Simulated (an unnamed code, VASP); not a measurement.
# GaP (GaP(110)): VASP beside the unnamed code, part 2 of 3

One calculation is typed for both programs; each brings its own data sets and cutoff. How far apart do they land?  The structure shown is the end of the VASP relaxation below.

VASP 6.6.1 and the unnamed code.

So far: Set-up; VASP: relaxation, PBE.

### Step 3. The unnamed code: single point, PBE

Level of this step: the unnamed code beside VASP: Kohn-Sham DFT, plane waves, PBE (unnamed code).

The unnamed code runs on its default PAW (the set named soft_2) files.

The same cell, functional, mesh and smearing now go to the unnamed code, which takes its cutoff from its data sets.

Contents of input.yaml:

```yaml
crystal:
  lattice:
    - [3.91306348, 0.0, 0.0]
    - [0.0, 5.53390745, 0.0]
    - [0.0, 0.0, 31.65225393]
  atoms:
    - { symbol: Ga, position: [0.0, 0.06020417, 0.26593014] }
    - { symbol: Ga, position: [0.5, 0.48626146, 0.31166341] }
    - { symbol: Ga, position: [0.0, 0.99007719, 0.37684891] }
    - { symbol: Ga, position: [0.5, 0.48819423, 0.43774641] }
    - { symbol: Ga, position: [0.0, 0.9898059, 0.5] }
    - { symbol: Ga, position: [0.5, 0.48819423, 0.56225359] }
    - { symbol: Ga, position: [0.0, 0.99007719, 0.62315109] }
    - { symbol: Ga, position: [0.5, 0.48626146, 0.68833659] }
    - { symbol: Ga, position: [0.0, 0.06020417, 0.73406986] }
    - { symbol: P, position: [0.0, 0.73746176, 0.31471954] }
    - { symbol: P, position: [0.5, 0.26749905, 0.24584534] }
    - { symbol: P, position: [0.0, 0.73877792, 0.4382888] }
    - { symbol: P, position: [0.5, 0.24167418, 0.37537458] }
    - { symbol: P, position: [0.0, 0.73877792, 0.5617112] }
    - { symbol: P, position: [0.5, 0.23989418, 0.5] }
    - { symbol: P, position: [0.0, 0.73746176, 0.68528046] }
    - { symbol: P, position: [0.5, 0.24167418, 0.62462542] }
    - { symbol: P, position: [0.5, 0.26749905, 0.75415466] }
hamiltonian:
  xc: pbe
  pseudopotentials: { kind: paw }
kpoints:
  mp_grid: { grid: [6, 5, 1] }
scf:
  occupations: { method: gaussian, width: 0.03 }
  n_extra_bands: 8
efield:
  axis: 3
  dipole_correction: true
  ramp_width: 0.04
output:
  forces: true
  eigenvalues: true
```

The run is started by

```
$ dft run input.yaml --threads 8 --pin off --max-ram 18432MiB --backend cpu --events-out ev --progress --plain --runs-dir out
```

Numbers of over 12 decimals in the logs are rounded to 6 here.

Output:

```text
scf.n_extra_bands = 8 over 81 filled bands (N_el = 162.0): the run solves 89 bands
Engine: dft, aarch64-unknown-linux-gnu
Pseudopotentials: kind: paw
Pseudopotential: Ga, paw, valence charge 13, recommended cutoff 420 eV (normal), Ga.paw
Pseudopotential: P, paw, valence charge 5, recommended cutoff 420 eV (normal), P.paw
Functional definition: PBE
  parameter kappa = 0.804
  parameter beta = 0.066725
  exchange = pbe_x(kappa = kappa, mu = beta*pi^2/3)
  correlation = pbe_c(beta = beta)
Crystal: 18 atoms, lattice volume = 685.415 Å³
Basis set: ecut = 420 eV, 13471 PW (Γ), exchange–correlation on 54×80×432 points (8 copies of the dense FFT grid, shifted against one another)
Bands: 89, of which v1, the nominal top of the filled ones, is band 81 counted from 1 (80 counted from 0)
Symmetry: 2 space group operations
k-points: 12 of 30 (time reversal used)
Non-local potential: Ga, projectors of the file, l = 0: 2, l = 1: 2, l = 2: 3, l = 3: 1
Non-local potential: P, projectors of the file, l = 0: 2, l = 1: 2, l = 2: 2
PAW form: soft (Blöchl's): semilocal exchange-correlation on the pseudo side does not see the compensation charge
PAW one-centre angular grid: Ga, 590 points (default); XC on 64 Gauss nodes
PAW one-centre angular grid: P, 110 points (default); XC on 64 Gauss nodes
Initial density: superposition of atomic densities (neutral atoms: chi_scale 0, normalization atom), corrected by the library's trained network
Initial wavefunctions: pseudopotential atomic-orbital guess
Functional: x = pbe(κ = 0.804, μ = 0.219515), c = pbe(β = 0.066725)
SCF iter   1: F=—  HF=-40853.981015 eV  |F-HF|=—  |Δ(HF+E_count)|=         —  Δρ=1.65e-3  dr2=8.56e-2  ethr=1.77e-3  p=0.000 e·Å  D=7.15e-14 V/Å  ΔV_dip=-0.00 eV  dr2_dipole=1.01e-7  V_vac-E_F(+/−)=4.67/4.67 eV  ⟨swp⟩=9.1  Hψ=5204  notcnv=0
efield: sawtooth ramp at fractional position 0.9800 (placed from the atoms, in the widest stretch of the axis that holds none; the zero of the levels goes with the place), width 0.0400; the density the first Hamiltonian is built on has a dipole p = 0.000 e·Å; the dipole correction subtracts the counter field D = 7.15e-14 V/Å, which shifts the + side's vacuum level by -0.00 eV against the − side's; the planar-averaged density in the ramp window peaks in size at 1.3e-5 e/Å³
preconditioner: auto → Resta (q_TF=auto, 2.145 Å⁻¹)  ε∞=3.0  [insulator: Δε(μ)=1.089 eV  Ē_g=12.646 eV  σ=0.030 eV  W_gap=1.00  n_scr=124 (ndim 8)  ℏωp=18.1 eV  f_vac=0.422  D(μ)=0.00/eV (n_scr^D=0)  ε∞_Penn≈3.0  vacuum switching on, ρ_ref=1.2e-2 e/Å³]
SCF iter   2: F=—  HF=-40853.963441 eV  |F-HF|=—  |Δ(HF+E_count)|=   1.76e-2  Δρ=1.05e-3  dr2=4.16e-2  ethr=5.29e-5  p=0.000 e·Å  D=4.29e-5 V/Å  ΔV_dip=-0.00 eV  dr2_dipole=3.21e-7  V_vac-E_F(+/−)=4.86/4.86 eV  ⟨swp⟩=3.7  Hψ=2430  notcnv=0  defer=20
SCF iter   3: F=—  HF=-40853.959395 eV  |F-HF|=—  |Δ(HF+E_count)|=   4.05e-3  Δρ=5.95e-4  dr2=2.99e-3  ethr=2.57e-5  p=-0.000 e·Å  D=-1.34e-6 V/Å  ΔV_dip=0.00 eV  dr2_dipole=7.73e-9  V_vac-E_F(+/−)=4.75/4.75 eV  ⟨swp⟩=2.1  Hψ=1308  notcnv=0  defer=20
SCF iter   4: F=—  HF=-40853.960684 eV  |F-HF|=—  |Δ(HF+E_count)|=   1.29e-3  Δρ=2.79e-4  dr2=1.27e-3  ethr=1.84e-6  p=0.000 e·Å  D=2.81e-5 V/Å  ΔV_dip=-0.00 eV  dr2_dipole=2.08e-7  V_vac-E_F(+/−)=4.73/4.74 eV  ⟨swp⟩=2.2  Hψ=2034  notcnv=0  defer=20
SCF iter   5: F=—  HF=-40853.960425 eV  |F-HF|=—  |Δ(HF+E_count)|=   2.59e-4  Δρ=1.02e-4  dr2=1.09e-4  ethr=7.84e-7  p=-0.000 e·Å  D=-1.50e-5 V/Å  ΔV_dip=0.00 eV  dr2_dipole=5.36e-8  V_vac-E_F(+/−)=4.73/4.73 eV  ⟨swp⟩=2.0  Hψ=1924  notcnv=0  defer=20
SCF iter   6: F=—  HF=-40853.960457 eV  |F-HF|=—  |Δ(HF+E_count)|=   3.23e-5  Δρ=2.63e-5  dr2=1.49e-5  ethr=6.70e-8  p=0.000 e·Å  D=4.28e-5 V/Å  ΔV_dip=-0.00 eV  dr2_dipole=4.58e-7  V_vac-E_F(+/−)=4.73/4.73 eV  ⟨swp⟩=2.7  Hψ=2039  notcnv=0  defer=20
SCF iter   7: F=—  HF=-40853.960631 eV  |F-HF|=—  |Δ(HF+E_count)|=   1.74e-4  Δρ=1.80e-5  dr2=4.44e-6  ethr=9.18e-9  p=-0.000 e·Å  D=-8.87e-5 V/Å  ΔV_dip=0.00 eV  dr2_dipole=1.92e-6  V_vac-E_F(+/−)=4.73/4.73 eV  ⟨swp⟩=2.2  Hψ=2044  notcnv=0  defer=20
SCF iter   8: F=—  HF=-40853.960631 eV  |F-HF|=—  |Δ(HF+E_count)|=   1.56e-7  Δρ=5.79e-6  dr2=7.91e-7  ethr=2.74e-9  p=0.000 e·Å  D=4.88e-5 V/Å  ΔV_dip=-0.00 eV  dr2_dipole=6.08e-7  V_vac-E_F(+/−)=4.73/4.73 eV  ⟨swp⟩=2.0  Hψ=2020  notcnv=0  defer=20
SCF iter   9: F=-40853.960631 eV  HF=-40853.960631 eV  |F-HF|=4.75e-8  |Δ(HF+E_count)|=   1.58e-7  Δρ=3.12e-6  dr2=9.84e-8  ethr=6.17e-11  p=-0.000 e·Å  D=-1.43e-5 V/Å  ΔV_dip=0.00 eV  dr2_dipole=4.73e-8  V_vac-E_F(+/−)=4.73/4.73 eV  ⟨swp⟩=10.2  Hψ=6562  notcnv=0
SCF 1 converged in 9 iterations: F = -40853.960631 eV  dr2 = 9.84e-8
  greatest PAW one-centre occupation: 0.995 electrons in one spin orbital (limit 2), on the Ga atom at site 0 (counted from 0), in its partial waves of l = 2
SCF converged after 9 iterations
Free energy (F): -40853.960631 eV
Harris-Foulkes:  -40853.960631 eV  (|F-HF|=4.75e-8)
Internal energy: -40853.960631 eV  (E = F + TS)
E sigma→0 (E₀):  -40853.960631 eV
Fermi energy:    1.844679 eV
Dipole field:    D = 0.000144 V/Å  (p = 0.000544 e·Å, saw-weighted, corrected)
Work function:   Φ+ = 4.7254 eV   Φ− = 4.7300 eV
Levels:          The Fermi level and band energies are counted from a zero that moves with the ramp; work functions are not
--- Per-component energies (eV) ---
  E_band       = -1440.147657
  E_kinetic    = 1658.535899
  E_local      = -138564.103613  (includes V_loc(G=0)·N_el)
  E_nonlocal   = 4127.653757
  E_hartree    = 68083.681353
  E_xc         = -1167.735616
  E_vxc        = -1058.517549  (∫ρ·V_xc dr)
  E_paw        = -23024.942607  (= ΣΔE_a)
  E_vpaw       = -3771.101413  (= ΣTr[D̂ρ^β])
  E_aug_tail   = -0.000976  (compensation charges beyond the density's cutoff)
  E_efield     = 0.000000  (sawtooth field / dipole correction)
  E_vefield    = 0.000000  (∫n·V_field dr)
  E_ewald      = 48032.951171
  E_smearing   = -0.000000  (= −TS)
  E_closure    = 0.000000  (closes the sum)
  Σ components = -40853.960631   (vs F -40853.960631, Δ=0.00e0)
--- Forces (eV/Å), atoms counted from 1 ---
  atom   1  Ga     0.00000000     0.00227967     0.01761857
  atom   2  Ga     0.00000000     0.03679290     0.01086256
  atom   3  Ga     0.00000000     0.00025260     0.01759842
  atom   4  Ga     0.00000000     0.00903257    -0.00804757
  atom   5  Ga     0.00000000    -0.00726503     0.00006490
  atom   6  Ga     0.00000000     0.00903767     0.00817375
  atom   7  Ga     0.00000000     0.00026353    -0.01748873
  atom   8  Ga     0.00000000     0.03681575    -0.01077596
  atom   9  Ga     0.00000000     0.00233059    -0.01759505
  atom  10  P      0.00000000    -0.00845508    -0.00453518
  atom  11  P      0.00000000    -0.04727287     0.12614659
  atom  12  P      0.00000000     0.00171846     0.00843106
  atom  13  P      0.00000000     0.01066830     0.02595426
  atom  14  P      0.00000000     0.00171757    -0.00857773
  atom  15  P      0.00000000    -0.00280619    -0.00007754
  atom  16  P      0.00000000    -0.00847330     0.00442132
  atom  17  P      0.00000000     0.01066251    -0.02610107
  atom  18  P      0.00000000    -0.04725673    -0.12618261
  max |Σ_I F_I| component: 1.10e-4 eV/Å
--- Band table (eV; the first three rows and the last of 12) ---
  k-point 0: bands = [... 77 lower, 1.0285, 1.1079, 1.1705, 1.2686, 2.8373, 3.0673, 3.1517, 3.3703, ... 4 higher]
  k-point 1: bands = [... 77 lower, 0.8678, 0.8783, 0.8871, 0.9894, 3.0054, 3.1838, 3.3594, 3.3899, ... 4 higher]
  k-point 2: bands = [... 77 lower, 0.3406, 0.3674, 0.5681, 0.6291, 2.8113, 2.9252, 3.1704, 3.2780, ... 4 higher]
  k-point 11: bands = [... 77 lower, -0.0483, 0.1151, 0.4969, 0.6133, 2.7612, 3.0746, 3.4261, 3.9767, ... 4 higher]
```

Run time: 32 s. Hardware: 8 threads of Arm Neoverse N1, shared host; peak memory 2.6 GiB; 4.2 min of CPU time.

Reading the cycles: dr2 is the Hartree energy of the density residual (eV), the measure of convergence; HF is the Harris–Foulkes estimate of the energy, which meets the free energy F at convergence.

### Step 4. Side by side

Known differences besides the PAW data sets themselves: the data sets hold 162 valence electrons in the unnamed code (default PAW (the set named soft_2) files) and 72 in VASP; the cutoff is 420 eV in the unnamed code and 320 eV in VASP (PREC = Normal, projectors in real space); VASP leaves aspherical gradient terms in its spheres out (LASPH is not set), the unnamed code keeps them. Total energies have different zeros and are not compared.

The two programs side by side:

```
              quantity  unnamed  VASP  difference
gap on the k mesh (eV)   1.152  1.167      -0.015
```

At this near-relaxed geometry the largest component of a force difference is 115 meV/Å.

### Step 5. Further runs

The difference is large enough to ask for its cause, so further runs change the set-up of one program at a time, as the table lists.

```
                                        run  r.m.s. force difference (meV/Å)
                                   as above                               26
norm-conserving potentials (cutoff 1088 eV)                               24
```

The further unnamed-code run took 1.9 min on 8 threads of Arm Neoverse N1, shared host.

### Step 6. The unnamed code: band structure, PBE

The same path points are solved in both programs, so levels can be compared one by one.

Contents of input.yaml:

```yaml
crystal:
  lattice:
    - [3.9130634821, 0.0, 0.0]
    - [0.0, 5.5339074468, 0.0]
    - [0.0, 0.0, 31.6522539284]
  atoms:
    - { symbol: Ga, position: [0.0, 0.0602041679, 0.2659301399] }
    - { symbol: Ga, position: [0.5, 0.4862614621, 0.3116634117] }
    - { symbol: Ga, position: [0.0, 0.9900771854, 0.376848908] }
    - { symbol: Ga, position: [0.5, 0.4881942322, 0.4377464122] }
    - { symbol: Ga, position: [0.0, 0.9898058993, 0.5] }
    - { symbol: Ga, position: [0.5, 0.4881942322, 0.5622535878] }
    - { symbol: Ga, position: [0.0, 0.9900771854, 0.623151092] }
    - { symbol: Ga, position: [0.5, 0.4862614621, 0.6883365883] }
    - { symbol: Ga, position: [0.0, 0.0602041679, 0.7340698601] }
    - { symbol: P, position: [0.0, 0.7374617626, 0.3147195417] }
    - { symbol: P, position: [0.5, 0.2674990507, 0.2458453361] }
    - { symbol: P, position: [0.0, 0.7387779165, 0.438288799] }
    - { symbol: P, position: [0.5, 0.2416741806, 0.3753745792] }
    - { symbol: P, position: [0.0, 0.7387779165, 0.561711201] }
    - { symbol: P, position: [0.5, 0.2398941846, 0.5] }
    - { symbol: P, position: [0.0, 0.7374617626, 0.6852804583] }
    - { symbol: P, position: [0.5, 0.2416741806, 0.6246254208] }
    - { symbol: P, position: [0.5, 0.2674990507, 0.7541546639] }
hamiltonian:
  xc: pbe
  pseudopotentials: { kind: paw }
kpoints:
  mp_grid: { grid: [6, 5, 1] }
  band_path:
    path:
      - [0.0, 0.0, 0.0]
      - [0.07692, 0.0, 0.0]
      - [0.15385, 0.0, 0.0]
      - [0.26923, 0.0, 0.0]
      - [0.34615, 0.0, 0.0]
      - [0.42308, 0.0, 0.0]
      - [0.5, 0.0, 0.0]
      - [0.5, 0.07692, 0.0]
      - [0.5, 0.19231, 0.0]
      - [0.5, 0.26923, 0.0]
      - [0.5, 0.34615, 0.0]
      - [0.5, 0.46154, 0.0]
      - [0.5, 0.5, 0.0]
      - [0.42308, 0.5, 0.0]
      - [0.30769, 0.5, 0.0]
      - [0.23077, 0.5, 0.0]
      - [0.11538, 0.5, 0.0]
      - [0.03846, 0.5, 0.0]
      - [0.0, 0.5, 0.0]
      - [0.0, 0.38462, 0.0]
      - [0.0, 0.30769, 0.0]
      - [0.0, 0.23077, 0.0]
      - [0.0, 0.11538, 0.0]
      - [0.0, 0.03846, 0.0]
      - [0.03846, 0.03846, 0.0]
      - [0.11538, 0.11538, 0.0]
      - [0.19231, 0.19231, 0.0]
      - [0.30769, 0.30769, 0.0]
      - [0.38462, 0.38462, 0.0]
      - [0.5, 0.5, 0.0]
    npoints: 1
scf:
  occupations: { method: gaussian, width: 0.03 }
  n_extra_bands: 15
efield:
  axis: 3
  dipole_correction: true
  ramp_width: 0.04
output:
  forces: true
  eigenvalues: true
  write_density: true
  write_potential: true
  elf: true
  volumetric_format: npy
```

Output:

```text
[...]
Crystal: 18 atoms, lattice volume = 685.415 Å³
Basis set: ecut = 420 eV, 13471 PW (Γ), exchange–correlation on 54×80×432 points (8 copies of the dense FFT grid, shifted against one another)
Bands: 96, of which v1, the nominal top of the filled ones, is band 81 counted from 1 (80 counted from 0)
Symmetry: 2 space group operations
[...]
k-point 0: bands = [... 77 lower, 1.0285, 1.1079, 1.1705, 1.2686, 2.8373, 3.0673, 3.1517, 3.3703, ... 11 higher]
  k-point 1: bands = [... 77 lower, 0.8678, 0.8783, 0.8871, 0.9894, 3.0053, 3.1838, 3.3594, 3.3899, ... 11 higher]
  k-point 2: bands = [... 77 lower, 0.3406, 0.3674, 0.5681, 0.6291, 2.8113, 2.9251, 3.1704, 3.2780, ... 11 higher]
  k-point 11: bands = [... 77 lower, -0.0483, 0.1151, 0.4969, 0.6133, 2.7612, 3.0746, 3.4261, 3.9767, ... 11 higher]
[key lines of the parts left out:]
SCF converged after 10 iterations
Free energy (F): -40853.960631 eV
Fermi energy:    1.844680 eV
Dipole field:    D = -0.000105 V/Å  (p = -0.000398 e·Å, saw-weighted, corrected)
Work function:   Φ+ = 4.7293 eV   Φ− = 4.7260 eV
```

Elapsed: 76 s, on 8 threads; peak memory 3.8 GiB; 10 min of CPU time.

(Part 2 of 3 ends here.)

[Lines on the potential files, build, host, timing and source positions are cut from VASP's logs without a mark.]

[Logs are printed without paths, hosts, clocks, repeated set-up lines and the standing remarks that a program may print on its own settings, such as how far it seeks lower states.]

[Hosts, paths, dates, database ids (printed as entryN), source tags and the programs' standing remarks are cut or masked in the printed files.]
